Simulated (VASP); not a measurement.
# A VASP study of MnS (Browneite) (r2SCAN): structure first, properties next, part 3 of 6

Aim: relax MnS (Browneite), then compute properties on the relaxed cell. The start is a cell from a database of measured crystal structures.

VASP 6.6.1, plane waves and PAW; the level of theory is named at each step.

Still holding for the runs below: The magnetic order is the lowest of the few collinear ones that converged above; longer or canted patterns were not tried. The cell is doubled for it, so bands and modes from the zone boundary of the chemical cell fold onto Γ and the labels are those of the larger cell.

So far, gap on the k-mesh (eV): step 2 (magnetic order: ferromagnetic) 0.618; step 3 (magnetic order: antiferromagnetic, q = (0, 0, 1/2)) 1.74; step 4 (magnetic order: antiferromagnetic, q = (1/2, 1/2, 0)) 2.27. The relaxed cell has a = 3.940, c = 5.460 Å (conventional setting).

## (7) Second relaxation

Level of this step: r2SCAN, spin-polarised from an antiferromagnetic start; plane waves and PAW (Mn_pv, S) (VASP).

A relaxation keeps the plane waves of the cell it began with, so it is repeated from the new cell, on a basis made for it.

File INCAR:

```
SYSTEM = MnS
PREC = Accurate
ENCUT = 400
EDIFF = 1E-06
NELM = 100
ISMEAR = 0
SIGMA = 0.05
LREAL = .FALSE.
ALGO = Normal
METAGGA = R2SCAN
LASPH = .TRUE.
NBANDS = 27
ISPIN = 2
MAGMOM = 4.32 -4.32 0 0
LMAXMIX = 4
LORBIT = 11
LWAVE = .FALSE.
LCHARG = .FALSE.
KPAR = 4
IBRION = 2
NSW = 60
ISIF = 3
EDIFFG = -0.01
```

File POSCAR:

```
MnS
1.0
    0.0000000000      5.5713088019      5.4600291949
    2.7856544009      2.7856544009      5.4600291949
    2.7856544009      2.7856544009      0.0000000000
Mn S
2 2
Direct
    0.0000000000      0.0000000000      0.0000000000
    0.5000000000      0.0000000000      0.0000000000
    0.0000000000      0.2500000000      0.2500000000
    0.5000000000      0.2500000000      0.2500000000
```

File KPOINTS:

```
Automatic mesh
0
Gamma
6 6 6
0 0 0
```

Potentials, in the order of the species: Mn_pv and S (PBE family, release 64).

On the command line:

```bash
$ mpirun -np 4 vasp_std
```

The program printed:

```text
[... set-up lines as in an earlier step ...]
 entering main loop
       N       E                     dE             d eps       ncg     rms          rms(c)
DAV:   1     0.302226776245E+03    0.30223E+03   -0.19019E+04  4944   0.123E+03
DAV:   2    -0.330093638712E+02   -0.33524E+03   -0.32481E+03  4404   0.370E+02
DAV:   3    -0.586609921059E+02   -0.25652E+02   -0.25356E+02  5102   0.107E+02
DAV:   4    -0.593279497604E+02   -0.66696E+00   -0.66561E+00  5055   0.176E+01
DAV:   5    -0.593403907015E+02   -0.12441E-01   -0.12438E-01  5301   0.273E+00    0.155E+01
DAV:   6    -0.498491675894E+02    0.94912E+01   -0.29702E+01  5031   0.555E+01    0.190E+01
DAV:   7    -0.501807518820E+02   -0.33158E+00   -0.27904E+00  4752   0.160E+01    0.111E+01
DAV:   8    -0.501396493395E+02    0.41103E-01   -0.32542E-01  5400   0.664E+00    0.659E+00
DAV:   9    -0.501503358295E+02   -0.10686E-01   -0.18613E-01  4909   0.386E+00    0.142E+00
DAV:  10    -0.501451413203E+02    0.51945E-02   -0.54676E-02  5015   0.277E+00    0.295E-01
DAV:  11    -0.501464945335E+02   -0.13532E-02   -0.29879E-03  4751   0.422E-01    0.147E-01
DAV:  12    -0.501467808402E+02   -0.28631E-03   -0.58762E-04  5136   0.213E-01    0.115E-01
DAV:  13    -0.501468740126E+02   -0.93172E-04   -0.90951E-05  4745   0.761E-02    0.806E-02
DAV:  14    -0.501469196005E+02   -0.45588E-04   -0.18430E-05  4626   0.388E-02    0.301E-02
DAV:  15    -0.501469416129E+02   -0.22012E-04   -0.10468E-05  4604   0.257E-02    0.717E-03
DAV:  16    -0.501469438457E+02   -0.22329E-05   -0.67016E-07  3460   0.694E-03    0.220E-03
DAV:  17    -0.501469395361E+02    0.43096E-05   -0.12602E-07  2457   0.290E-03    0.163E-03
DAV:  18    -0.501469387231E+02    0.81306E-06   -0.65742E-08  2388   0.186E-03
   1 F= -.50146939E+02 E0= -.50146939E+02  d E =-.501469E+02  mag=    -0.0000
 curvature:   0.00 expect dE= 0.000E+00 dE for cont linesearch  0.000E+00
 trial: gam= 0.00000 g(F)=  0.186E-40 g(S)=  0.918E-05 ort = 0.000E+00 (trialstep = 0.100E+01)
 search vector abs. value=  0.918E-05
 reached required accuracy - stopping structural energy minimisation
```

The job ended after 3.3 min (4 MPI ranks of Intel Xeon Platinum 8488C (Sapphire Rapids), shared host; peak memory 1.5 GiB; 13 min of CPU time).

Parts of OUTCAR (step 7):

```text
   ENCUT  =  400.0 eV  29.40 Ry    5.42 a.u.  12.72 10.98  6.42*2*pi/ulx,y,z

   NELECT =      38.0000    total number of electrons

 E-fermi :   3.9340

 spin component 1
 k-point     1 :       0.0000    0.0000    0.0000
  band No.  band energies     occupation
    ...
     15       1.2173      1.00000
     16       1.5050      1.00000
     17       2.9660      1.00000
     18       3.5420      1.00000
     19       3.5421      1.00000
     20       6.1604      0.00000
     21       6.6254      0.00000
     22       6.7563      0.00000
     23       6.8285      0.00000
     24       7.9747      0.00000
    ...

 k-point     2 :       0.1667    0.0000    0.0000
  band No.  band energies     occupation
    ...
     15       1.4916      1.00000
     16       1.4917      1.00000
     17       2.7705      1.00000
     18       3.1821      1.00000
     19       3.4799      1.00000
     20       6.3284      0.00000
     21       6.6513      0.00000
     22       6.6936      0.00000
     23       7.3934      0.00000
     24       7.8872      0.00000
    ...

  Total       -0.0086759     -0.0086759     -0.0247141      0.0000000     -0.0000000     -0.0000000
  in kB       -0.1640380     -0.1640380     -0.4672793      0.0000000     -0.0000000     -0.0000000
  external PRESSURE =      -0.2651184 kB  Pullay stress =       0.0000000 kB

 POSITION                                       TOTAL-FORCE (eV/Angst)
 -----------------------------------------------------------------------------------
      0.00000      0.00000      0.00000        -0.000000      0.000000     -0.000000
      0.00000      2.78565      2.73001         0.000000     -0.000000      0.000000
      1.39283      1.39283      1.36501         0.000000      0.000000     -0.000000
      1.39283      4.17848      4.09502        -0.000000      0.000000     -0.000000
 -----------------------------------------------------------------------------------
    total drift:                                0.000456     -0.000359      0.000277

  FREE ENERGIE OF THE ION-ELECTRON SYSTEM (eV)
  ---------------------------------------------------
  free  energy   TOTEN  =       -50.1469387231 eV

  energy  without entropy=      -50.1469387231  energy(sigma->0) =      -50.14693872

[... 6 parts as in an earlier step ...]

[... 12 further parts left out ...]
```

Little changed from the start: no atom moved by 0.005 Å and no cell edge by 0.1 %.

This step gave:

```yaml
free_energy_toten: -50.1469 eV
pressure: -0.02651 GPa
scf_cycles_over_all_ionic_steps: 18
```

It ends with forces that vanish by symmetry and a pressure of -0.03 GPa. The volume moved by under 0.01 %: the run met its threshold at the first step.

## (8) Single point with fields (r2SCAN)

The relaxed cell gets a fresh self-consistent run, on a basis set for its own volume, to fix the density and to check the remaining stress.

Edit INCAR of step 7 so:

```diff
@@ -17,7 +17,5 @@
 LWAVE = .FALSE.
-LCHARG = .FALSE.
-KPAR = 4
-IBRION = 2
-NSW = 60
-ISIF = 3
-EDIFFG = -0.01
+LCHARG = .TRUE.
+ISIF = 2
+LELF = .TRUE.
+LVHAR = .TRUE.
```

POSCAR is that of step 7.

KPOINTS is that of step 7.

On the command line:

```bash
$ mpirun -np 4 vasp_std
```

The program printed:

```text
[banner, memory and clock lines left out]
running    4 mpi-ranks, on    1 nodes
 distrk:  each k-point on    4 cores,    1 groups
 distr:  one band on    1 cores,    4 groups

 POSCAR found type information on POSCAR MnS
 POSCAR found :  2 types and       4 ions
 [... a notice as in an earlier step ...]

 LDA part: xc-table for (None), standard interpolation
|                                                                             |
|           W    W    AA    RRRRR   N    N  II  N    N   GGGG   !!!           |
|           W    W   A  A   R    R  NN   N  II  NN   N  G    G  !!!           |
|           W    W  A    A  R    R  N N  N  II  N N  N  G       !!!           |
|           W WW W  AAAAAA  RRRRR   N  N N  II  N  N N  G  GGG   !            |
|           WW  WW  A    A  R   R   N   NN  II  N   NN  G    G                |
|           W    W  A    A  R    R  N    N  II  N    N   GGGG   !!!           |
|                                                                             |
|     The number of bands has been changed from the values supplied in        |
|     The orbitals not found in the WAVECAR file will be initialized with     |
|     random numbers, which is usually adequate. For correlated               |
|     calculations, however, you should redo the groundstate calculation.     |
|     I found NBANDS = 27. Now, NBANDS = 28.                                  |
|                                                                             |

 POSCAR, INCAR and KPOINTS ok, starting setup
 FFT: planning ... GRIDC
 FFT: planning ... GRID_SOFT
 FFT: planning ... GRID
 WAVECAR not read
 entering main loop
       N       E                     dE             d eps       ncg     rms          rms(c)
DAV:   1     0.307954554528E+03    0.30795E+03   -0.18851E+04  5072   0.119E+03
DAV:   2    -0.337813616499E+02   -0.34174E+03   -0.32956E+03  4560   0.364E+02
DAV:   3    -0.587130353700E+02   -0.24932E+02   -0.24642E+02  5216   0.105E+02
DAV:   4    -0.593286762435E+02   -0.61564E+00   -0.61424E+00  5284   0.168E+01
DAV:   5    -0.593404123205E+02   -0.11736E-01   -0.11734E-01  5264   0.261E+00    0.155E+01
DAV:   6    -0.498497626053E+02    0.94906E+01   -0.27937E+01  5020   0.536E+01    0.191E+01
DAV:   7    -0.501804369289E+02   -0.33067E+00   -0.27841E+00  4884   0.155E+01    0.111E+01
DAV:   8    -0.501394109845E+02    0.41026E-01   -0.30525E-01  5592   0.641E+00    0.662E+00
DAV:   9    -0.501502779508E+02   -0.10867E-01   -0.18124E-01  4984   0.375E+00    0.141E+00
DAV:  10    -0.501452093432E+02    0.50686E-02   -0.51663E-02  5064   0.264E+00    0.301E-01
DAV:  11    -0.501464508743E+02   -0.12415E-02   -0.28122E-03  4920   0.390E-01    0.151E-01
DAV:  12    -0.501467943216E+02   -0.34345E-03   -0.59147E-04  5236   0.205E-01    0.115E-01
DAV:  13    -0.501468778858E+02   -0.83564E-04   -0.99036E-05  4892   0.782E-02    0.779E-02
DAV:  14    -0.501469243866E+02   -0.46501E-04   -0.20462E-05  4820   0.409E-02    0.309E-02
DAV:  15    -0.501469435297E+02   -0.19143E-04   -0.82493E-06  4800   0.229E-02    0.740E-03
DAV:  16    -0.501469435278E+02    0.19509E-08   -0.74926E-07  3552   0.773E-03
   1 F= -.50146944E+02 E0= -.50146944E+02  d E =-.401604E-30  mag=    -0.0000
```

Wall time 3.5 min (4 MPI ranks); peak memory 0.78 GiB.

Parts of OUTCAR (step 8):

```text
   k-points           NKPTS =     40   k-points in BZ     NKDIM =     40   number of bands    NBANDS=     28

   NELECT =      38.0000    total number of electrons

 E-fermi :   4.0337

 spin component 1
 k-point     1 :       0.0000    0.0000    0.0000
  band No.  band energies     occupation
    ...
     15       1.2175      1.00000
     16       1.5052      1.00000
     17       2.9661      1.00000
     18       3.5421      1.00000
     19       3.5422      1.00000
     20       6.1605      0.00000
     21       6.6256      0.00000
     22       6.7563      0.00000
     23       6.8285      0.00000
     24       7.9748      0.00000
    ...

 k-point     2 :       0.1667    0.0000    0.0000
  band No.  band energies     occupation
    ...
     15       1.4918      1.00000
     16       1.4919      1.00000
     17       2.7706      1.00000
     18       3.1822      1.00000
     19       3.4800      1.00000
     20       6.3286      0.00000
     21       6.6515      0.00000
     22       6.6937      0.00000
     23       7.3935      0.00000
     24       7.8873      0.00000
    ...

  Total       -0.0115850     -0.0115850     -0.0276200      0.0000000     -0.0000000      0.0000000
  in kB       -0.2190417     -0.2190417     -0.5222211      0.0000000     -0.0000000      0.0000000
  external PRESSURE =      -0.3201015 kB  Pullay stress =       0.0000000 kB

 POSITION                                       TOTAL-FORCE (eV/Angst)
 -----------------------------------------------------------------------------------
      0.00000      0.00000      0.00000        -0.000000     -0.000000      0.000000
      0.00000      2.78565      2.73001        -0.000000     -0.000000      0.000000
      1.39283      1.39283      1.36501         0.000000      0.000000      0.000000
      1.39283      4.17848      4.09502         0.000000      0.000000      0.000000
 -----------------------------------------------------------------------------------
    total drift:                                0.000456     -0.000359      0.000276

  FREE ENERGIE OF THE ION-ELECTRON SYSTEM (eV)
  ---------------------------------------------------
  free  energy   TOTEN  =       -50.1469435278 eV

  energy  without entropy=      -50.1469435278  energy(sigma->0) =      -50.14694353

[... 9 parts as in an earlier step ...]

[... 8 further parts left out ...]
```

With spin, VASP writes an ELF for each channel.

Numbers from this step:

```
bands        : 28
Fermi energy : 4.034 eV
pressure     : -0.03201 GPa
```

Valence electrons inside each PAW sphere by angular momentum. Sphere charges, by row:

```tsv
atom	s (e)	p (e)	d (e)	tot (e)
Mn1	0.276	6.217	4.917	11.41
Mn2	0.276	6.217	4.917	11.41
S3	1.301	2.492	0	3.794
S4	1.301	2.492	0	3.794
```

Spin density in the bc plane at fractional x = 0.000, with atoms of Mn and S within 0.2 Å of it.

Ten even steps from '0' (0.0 e/Å³) to '9' (6.0 e/Å³), each cell a mean:
```
8610000000000000003
2310000000000000000
0000000000000000000
0000000000000000000
0000000000000000000
0000000000000000000
0000000000000000000
0000000000000000000
0000000000000000011
4100000000000000036
9400000000000000028
```
Columns run along b (6.7 Å), rows up along c (3.9 Å). Atoms in or near the plane, at fractional coordinates: Mn at (0.00, 0.00), S at (0.25, 0.25).

ELF of up spins in the bc plane at fractional x = 0.000, with atoms of Mn and S within 0.2 Å of it. It is the smooth field of the valence electrons, not physical close to the nuclei.

Ten even steps from '_' (0.01) to '@' (0.88), each cell a mean:
```
__..::..==%%%%%%%%##==..________..::::
::::::....--++****++::..__________..::
..::::..____..::::::..______________..
--------::..______________________..::
**%%%%%%%%++::____________________..--
##@@@@@@@@@@##--__________________..--
**@@@@%%##%%%%##--________________....
::##@@%%==++%%%%**::____________......
::--%%@@**--##@@%%==..__________::--::
::::==@@@@##%%@@@@**::__________::::..
__::::==@@@@@@@@@@##==..________..::__
```
Columns run along b (6.7 Å), rows up along c (3.9 Å). Atoms in or near the plane, at fractional coordinates: Mn at (0.00, 0.00), S at (0.25, 0.25).

Electrostatic potential energy in the bc plane at fractional x = 0.000, with atoms of Mn and S within 0.2 Å of it. With pseudopotentials it is smooth inside the atoms' cores, unlike the true potential.

Values in eV, 6 rows by 16 columns, each cell a mean:
```
-46 -42 -22  -2   1   0   0   2   3   4   4   4   3   1  -9 -31
-10 -16 -12  -2   2   4   4   4   4   4   4   4   4   4   2  -1
  1  -3  -7  -5   0   3   4   5   5   5   4   4   3   3   3   3
  1  -7 -46 -64 -45 -11   2   4   5   5   4   3   1   0  -1   0
-13  -4 -26 -68 -76 -61 -13   2   4   4   4   3   0 -10 -25 -25
-48 -29  -7 -13 -37 -45 -18  -1   3   4   4   4   1  -8 -33 -50
```
Columns run along b (6.7 Å; values clipped at the 3rd and 97th percentile), rows up along c (3.9 Å). Atoms in or near the plane, at fractional coordinates: Mn at (0.00, 0.00), S at (0.25, 0.25).

In this run the pressure is -0.03 GPa, small enough to go on.

(Part 3 of 6 ends here.)

[Lines on the potential files, build, host, timing and source positions are cut from VASP's logs without a mark.]

[Logs are printed without paths, hosts, clocks, repeated set-up lines and the standing remarks that a program may print on its own settings, such as how far it seeks lower states.]

[Hosts, paths, dates, database ids (printed as entryN), source tags and the programs' standing remarks are cut or masked in the printed files.]

[A measured line is paired with the nearest computed mode of its activity, which favours agreement.]

[In band tables of VASP the shares of atoms and orbitals are scaled to a sum of 1 inside the atoms' spheres.]
